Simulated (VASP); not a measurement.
# Pd18C in VASP: single point with PBEsol

Aim: the single point of Pd18C with PBEsol.

Everything below comes from runs of VASP 6.6.1. Logs are shortened: lines on timing, memory, paths and dates and some standing lists are left out, and cuts for length are marked.

### Step 1. The cell of the first run

The cell holds a slab with vacuum, 19 atoms: a = 11.670 Å, b = 5.501 Å, c = 15.751 Å, α = 90.00°, β = 90.00°, γ = 90.00°.

### Step 2. Single point, PBEsol

Contents of INCAR:

```
SYSTEM = Pd18C
ALGO = Normal
EDIFF = 1E-6
ENCUT = 520
GGA = PS
ISIF = 2
ISMEAR = -1
LASPH = .True.
LCHARG = .False.
LREAL = Auto
LWAVE = .False.
NBANDS = 107
NELM = 60
PREC = Accurate
SIGMA = 0.05
```

Contents of KPOINTS:

```
k-points
0
Gamma
  1 3 1
  0 0 0
```

Contents of POSCAR:

```
Pd18C
1.0
   11.6700000000      0.0000000000      0.0000000000
    0.0000000000      5.5012910000      0.0000000000
    0.0000000000      0.0000000000     15.7506450000
Pd C
18 1
Direct
    0.0000000000      0.0000000000      0.0634894634
    0.3333333333      0.0000000000      0.0634894634
    0.6666666667      0.0000000000      0.0634894634
    0.0000000000      0.4999917292      0.0634894634
    0.3333333333      0.4999917292      0.0634894634
    0.6666666667      0.4999917292      0.0634894634
    0.1737789203      0.2547038504      0.1548127077
    0.4986546701      0.2499231544      0.1359944307
    0.8213367609      0.2400527440      0.1729008558
    0.1703084833      0.7436254508      0.1608569046
    0.5014824336      0.7586764634      0.1299375359
    0.8294772922      0.7269929913      0.1446099509
    0.0113196230      0.0399542580      0.2321873168
    0.3597257926     -0.0136149860      0.2408599775
    0.6351156812     -0.0430807969      0.2393870219
   -0.0107112254      0.5050632661      0.2238003587
    0.3625364182      0.5024275211      0.2521420551
    0.6159640103      0.4403511830      0.2470375023
    0.5075149957      0.7646387003      0.2472216217
```

Potentials or basis: VASP PAW PBE potentials, release 64 (Pd, C).

Started as:

```sh
$ cat potpaw_PBE.64/Pd/POTCAR potpaw_PBE.64/C/POTCAR > POTCAR
$ mpirun -np 1 vasp_std > vasp.out
```

OUTCAR:

```text
SYSTEM = Pd18C
   EDIFF = 1E-6
   ENCUT = 520
   GGA = PS
   ISIF = 2
   ISMEAR = -1
   LASPH = .True.
   LREAL = Auto
   NELM = 60
   PREC = Accurate

 ion  position               nearest neighbor table
   1  0.000  0.000  0.063-  13 2.67   4 2.75   4 2.75  12 2.80   7 2.85  10 2.88   9 3.01
   2  0.333  0.000  0.063-  11 2.59   8 2.63   7 2.74   5 2.75   5 2.75  14 2.81  10 2.82
   3  0.667  0.000  0.063-  11 2.56   8 2.65  12 2.74   6 2.75   6 2.75  15 2.80   9 2.82
   4  0.000  0.500  0.063-  16 2.53  12 2.67   1 2.75   1 2.75   7 2.83  10 2.85   9 3.06
   5  0.333  0.500  0.063-   8 2.63  11 2.64   7 2.71   2 2.75   2 2.75  10 2.79  17 2.99
   6  0.667  0.500  0.063-  12 2.61  11 2.61   8 2.65   3 2.75   3 2.75   9 2.88  18 2.97
   7  0.174  0.255  0.155-  13 2.54  10 2.69   5 2.71   2 2.74  16 2.78  10 2.81   4 2.83   1 2.85
                            14 2.95  17 3.01
   8  0.499  0.250  0.136-  18 2.46   2 2.63   5 2.63   3 2.65   6 2.65  11 2.70  14 2.73  15 2.79
                            17 2.79  11 2.80
   9  0.821  0.240  0.173-  16 2.57  13 2.65  12 2.72   3 2.82  12 2.86  15 2.87   6 2.88  18 2.88
                             1 3.01   4 3.06
  10  0.170  0.744  0.161-  16 2.68   7 2.69  13 2.71   5 2.79   7 2.81   2 2.82   4 2.85  14 2.87
                             1 2.88  17 2.98
  11  0.501  0.759  0.130-  19 1.85   3 2.56  15 2.57   2 2.59   6 2.61   5 2.64   8 2.70  14 2.71
                             8 2.80  18 2.87  17 2.88
  12  0.829  0.727  0.145-  16 2.55   6 2.61   4 2.67   9 2.72   3 2.74   1 2.80   9 2.86  15 3.00
                            13 3.06  18 3.36
  13  0.011  0.040  0.232-   7 2.54  16 2.57   9 2.65   1 2.67  10 2.71  16 2.96  12 3.06
  14  0.360  0.986  0.241-  19 2.11  17 2.67  11 2.71   8 2.73   2 2.81  17 2.84  10 2.87   7 2.95
                            15 3.22
  15  0.635  0.957  0.239-  19 1.83  11 2.57  18 2.67   8 2.79   3 2.80  18 2.85   9 2.87  12 3.00
                            14 3.22
  16  0.989  0.505  0.224-   4 2.53  12 2.55   9 2.57  13 2.57  10 2.68   7 2.78  13 2.96
  17  0.363  0.502  0.252-  19 2.22  14 2.67   8 2.79  14 2.84  11 2.88  10 2.98  18 2.98   5 2.99
                             7 3.01
  18  0.616  0.440  0.247-  19 2.19   8 2.46  15 2.67  15 2.85  11 2.87   9 2.88   6 2.97  17 2.98
                            12 3.36
  19  0.508  0.765  0.247-  15 1.83  11 1.85  14 2.11  18 2.19  17 2.22

  LATTYP: Found a simple orthorhombic cell.
 ALAT       =     5.5012910000
 B/A-ratio  =     2.1213202501
 C/A-ratio  =     2.8630815930

  Lattice vectors:

 A1 = (   0.0000000000,  -5.5012910000,   0.0000000000)
 A2 = (  11.6700000000,   0.0000000000,   0.0000000000)
 A3 = (   0.0000000000,   0.0000000000,  15.7506450000)

Analysis of symmetry for initial positions (statically):
=====================================================================
 Subroutine PRICEL returns:
 Original cell was already a primitive cell.

 Routine SETGRP: Setting up the symmetry group for a
 simple orthorhombic supercell.

 Subroutine GETGRP returns: Found  1 space group operations
 (whereof  1 operations were pure point group operations)
 out of a pool of  8 trial point group operations.

The static configuration has the point symmetry C_1 .

Analysis of symmetry for dynamics (positions and initial velocities):
=====================================================================
 Subroutine PRICEL returns:
 Original cell was already a primitive cell.

 Routine SETGRP: Setting up the symmetry group for a
 simple orthorhombic supercell.

 Subroutine GETGRP returns: Found  1 space group operations
 (whereof  1 operations were pure point group operations)
 out of a pool of  8 trial point group operations.

The dynamic configuration has the point symmetry C_1 .

 Subroutine INISYM returns: Found  1 space group operations
 (whereof  1 operations are pure point group operations),
 and found     1 'primitive' translations

----------------------------------------------------------------------------------------

                                     Primitive cell

  volume of cell :    1011.1924

  direct lattice vectors                    reciprocal lattice vectors
    11.670000000  0.000000000  0.000000000     0.085689803  0.000000000  0.000000000
     0.000000000  5.501291000  0.000000000     0.000000000  0.181775514  0.000000000
     0.000000000  0.000000000 15.750645000     0.000000000  0.000000000  0.063489463

  length of vectors
    11.670000000  5.501291000 15.750645000     0.085689803  0.181775514  0.063489463

  position of ions in fractional coordinates (direct lattice)
     0.000000000  0.000000000  0.063489463
     0.333333333  0.000000000  0.063489463
     0.666666667  0.000000000  0.063489463
     0.000000000  0.499991729  0.063489463
     0.333333333  0.499991729  0.063489463
     0.666666667  0.499991729  0.063489463
[... 11 lines left out ...]
     0.615964010  0.440351183  0.247037502
     0.507514996  0.764638700  0.247221622

  ion indices of the primitive-cell ions
   primitive index   ion index
                 1           1
                 2           2
                 3           3
                 4           4
                 5           5
                 6           6
[... 11 lines left out ...]
                18          18
                19          19

----------------------------------------------------------------------------------------

 KPOINTS: k-points

Automatic generation of k-mesh.
 Grid dimensions read from file:
 generate k-points for:    1    3    1

 Generating k-lattice:

  Cartesian coordinates                     Fractional coordinates (reciprocal lattice)
     0.085689803  0.000000000  0.000000000     1.000000000  0.000000000  0.000000000
     0.000000000  0.060591838  0.000000000     0.000000000  0.333333333  0.000000000
     0.000000000  0.000000000  0.063489463     0.000000000  0.000000000  1.000000000

  Length of vectors
     0.085689803  0.060591838  0.063489463

  Shift w.r.t. Gamma in fractional coordinates (k-lattice)
     0.000000000  0.000000000  0.000000000

 Subroutine IBZKPT returns following result:
 ===========================================

 Found      2 irreducible k-points:

 Following reciprocal coordinates:
            Coordinates               Weight
  0.000000  0.000000  0.000000      1.000000
  0.000000  0.333333  0.000000      2.000000
   k-points           NKPTS =      2   k-points in BZ     NKDIM =      2   number of bands    NBANDS=    107
   number of dos      NEDOS =    301   number of ions     NIONS =     19
   total plane-waves  NPLWV = 453600
   dimension x,y,z NGX =    90 NGY =   42 NGZ =  120
   dimension x,y,z NGXF=   180 NGYF=   84 NGZF=  240
   ions per type =              18   1
   NGX,Y,Z   is equivalent  to a cutoff of  12.82, 12.69, 12.67 a.u.
   NGXF,Y,Z  is equivalent  to a cutoff of  25.64, 25.38, 25.33 a.u.
 SYSTEM =  Pd18C
   PREC   = accura    normal or accurate (medium, high low for compatibility)
   ISTART =      0    job   : 0-new  1-cont  2-samecut
   ICHARG =      2    charge: 1-file 2-atom 10-const
   ISPIN  =      1    spin polarized calculation?
   LNONCOLLINEAR =      F non collinear calculations
   LSORBIT =      F    spin-orbit coupling
   LASPH  =      T    aspherical Exc in radial PAW
   ENCUT  =  520.0 eV  38.22 Ry    6.18 a.u.  21.70 10.23 29.29*2*pi/ulx,y,z
   NELM   =     60;   NELMIN=  2; NELMDL= -5     # of ELM steps
   EDIFF  = 0.1E-05   stopping-criterion for ELM
   LREAL  =      T    real-space projection
   EDIFFG = 0.1E-04   stopping-criterion for IOM
   NSW    =      0    number of steps for IOM
   IBRION =     -1    ionic relax: 0-MD 1-quasi-New 2-CG
   NFREE  =      0    steps in history (QN), initial steepest desc. (CG)
   ISIF   =      2    stress and relaxation
   ISYM   =      2    0-nonsym 1-usesym 2-fastsym
   POTIM  = 0.5000    time-step for ionic-motion
   TEBEG  =    0.0;   TEEND  =   0.0 temperature during run
   PSTRESS=    0.0 pullay stress
   NELECT =     184.0000    total number of electrons
   NUPDOWN=      -1.0000    fix difference up-down
   EMIN   =  10.00;   EMAX   =-10.00  energy-range for DOS
   EFERMI =   0.00;   METHOD = LEGACY
   ISMEAR =    -1;   SIGMA  =   0.05  broadening in eV -4-tet -1-fermi 0-gaus
   EFERMI_NEDOS =   21; number of points for ismear=-14 and -15
   IALGO  =     38    algorithm
   IMIX   =      4    mixing-type and parameters
     AMIX     =   0.40;   BMIX     =  1.00
     AMIX_MAG =   1.60;   BMIX_MAG =  1.00
  volume/ion in A,a.u.               =      53.22       359.15
  Fermi-wavevector in a.u.,A,eV,Ry     =   0.927690  1.753080 11.709290  0.860609
  Thomas-Fermi vector in A             =   2.053787
   LORBIT       =      0    0 simple, 1 ext, 2 COOP (PROOUT), +10 PAW based schemes
   GGA     = PS    functional components
   LHFCALC =     F    Hartree Fock is set to
   AEXX    =    0.0000 exact exchange contribution
   IVDW    =     0    specifies the selected vdW correction
   LEPSILON=     F    determine dielectric tensor
   LRPA    =     F    only Hartree local field effects (RPA)
 non-spin polarized calculation
  energy-cutoff  :      520.00
  volume of cell :     1011.19
 maximum number of plane-waves:     27272
 NGX is ok and might be reduce to    90
   NGX = 43   NGY = 21   NGZ = 59

 number of electron     184.0000028 magnetization

 Free energy of the ion-electron system (eV)
  ---------------------------------------------------
  ext. energy  EPLUGINS =         0.00000000
  ---------------------------------------------------
  free energy    TOTEN  =       -99.20140821 eV

  energy without entropy =      -98.86201203  energy(sigma->0) =      -99.03171012

 E-fermi :  -0.9864     XC(G=0):  -4.7516

 val. band max:       -0.9960263631   @ k =   0.0000   0.3333   0.0000
 cond. band min:      -0.9778935885   @ k =   0.0000   0.0000   0.0000
 fundamental gap:      0.0181327746
 Fermi energy:        -0.9864294275

 k-point     1 :       0.0000    0.0000    0.0000
  band No.  band energies     occupation
      1     -12.9821      2.00000
      2      -7.4031      2.00000
      3      -7.0989      2.00000
      4      -6.5867      2.00000
      5      -6.3882      2.00000
      6      -6.0449      2.00000
[... 96 lines left out ...]
    103       1.7404      0.00000
    104       1.8053      0.00000

 k-point     2 :       0.0000    0.3333    0.0000
  band No.  band energies     occupation
      1     -12.9508      2.00000
      2      -7.2274      2.00000
      3      -7.0871      2.00000
      4      -6.2750      2.00000
      5      -6.0070      2.00000
      6      -5.5514      2.00000
[... 96 lines left out ...]
    103       1.0985      0.00000
    104       1.5693      0.00000
 [bands above 104 left out]

------------------------ aborting loop because EDIFF is reached ----------------------------------------

  FORCE on cell =-STRESS in cart. coord.  units (eV):
  Direction    XX          YY          ZZ          XY          YZ          ZX
  --------------------------------------------------------------------------------------
  -------------------------------------------------------------------------------------
  Total      -16.8919075    -16.7443045     -1.9711563      3.0807068      0.5061166      1.7700443
  in kB      -26.7642735    -26.5304049     -3.1231858      4.8812059      0.8019132      2.8045352
  external PRESSURE =     -18.8059547 kB  Pullay stress =       0.0000000 kB

 VOLUME and BASIS-vectors are now :
 -----------------------------------------------------------------------------
  energy-cutoff  :      520.00
  volume of cell :     1011.19
      direct lattice vectors                 reciprocal lattice vectors
    11.670000000  0.000000000  0.000000000     0.085689803  0.000000000  0.000000000
     0.000000000  5.501291000  0.000000000     0.000000000  0.181775514  0.000000000
     0.000000000  0.000000000 15.750645000     0.000000000  0.000000000  0.063489463

 POSITION                                       TOTAL-FORCE (eV/Angst)
 -----------------------------------------------------------------------------------
      0.00000      0.00000      1.00000        -0.027488      0.032783      1.072270
      3.89000      0.00000      1.00000        -0.845381      0.265405      0.234373
      7.78000      0.00000      1.00000         0.979134      0.492703      0.233517
      0.00000      2.75060      1.00000         0.165442     -0.193272      0.230421
      3.89000      2.75060      1.00000        -0.601180     -0.104231      0.576667
      7.78000      2.75060      1.00000         0.360653     -0.442858      0.411489
[... 11 lines left out ...]
      7.18830      2.42250      3.89100         0.254979      1.477112      0.329692
      5.92270      4.20650      3.89390        -2.083301     -1.443186      1.729895
 -----------------------------------------------------------------------------------
    total drift:                                0.002084      0.004439      0.003021

  FREE ENERGIE OF THE ION-ELECTRON SYSTEM (eV)
  ---------------------------------------------------
  free  energy   TOTEN  =       -99.2014082078 eV

  energy  without entropy=      -98.8620120296  energy(sigma->0) =      -99.03171012
```

Run time: 6.1 min. Hardware: 1 thread of Intel Xeon 6975P-C (Granite Rapids), shared host; peak memory 0.93 GiB.

What came out:

```yaml
Free_energy: -99.2014 eV
Largest_force: 3.068 eV/Å
Band_gap_on_the_k_mesh: zero (band 92 reaches -0.89 eV, above the bottom of band 93 at -1.07 eV)
```

Forces in eV/Å, atoms in the order of the input:
```
Pd  -0.027  0.033  1.072
Pd  -0.845  0.265  0.234
Pd   0.979  0.493  0.234
Pd   0.165 -0.193  0.230
Pd  -0.601 -0.104  0.577
Pd   0.361 -0.443  0.411
Pd   0.777  0.128 -0.126
Pd  -0.656 -0.220 -1.039
Pd  -0.884 -0.320 -0.683
Pd   0.487  0.336 -0.285
Pd  -0.701 -1.221 -1.725
Pd  -0.342  1.081  0.037
Pd  -0.566 -1.192 -0.433
Pd   0.215 -0.011 -0.212
Pd   2.030  0.762  0.235
Pd   0.792  0.457  0.424
Pd   0.647  0.117 -1.010
Pd   0.255  1.477  0.330
C   -2.083 -1.443  1.730
```

Caveat: the k points lie up to 0.54 Å⁻¹ apart; the PAW data sets were made with another functional, which shifts forces and pressure a little.
